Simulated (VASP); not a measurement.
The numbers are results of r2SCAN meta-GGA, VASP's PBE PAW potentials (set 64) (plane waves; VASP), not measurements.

Gaps are without spin-orbit coupling. KMnF3 was run ferromagnetic, though the real crystal orders antiferromagnetically at low temperature.

Problem. Order these relaxed crystals by band gap, smallest first: KMnF3, Pm-3m (221); BN, P6_3mc (186); MgZn3S4, Pm (6); NaHF2, R-3m (166).

Solution. KMnF3, Pm-3m (221) (2.03 eV), MgZn3S4, Pm (6) (2.97 eV), BN, P6_3mc (186) (5.72 eV), NaHF2, R-3m (166) (7.85 eV)
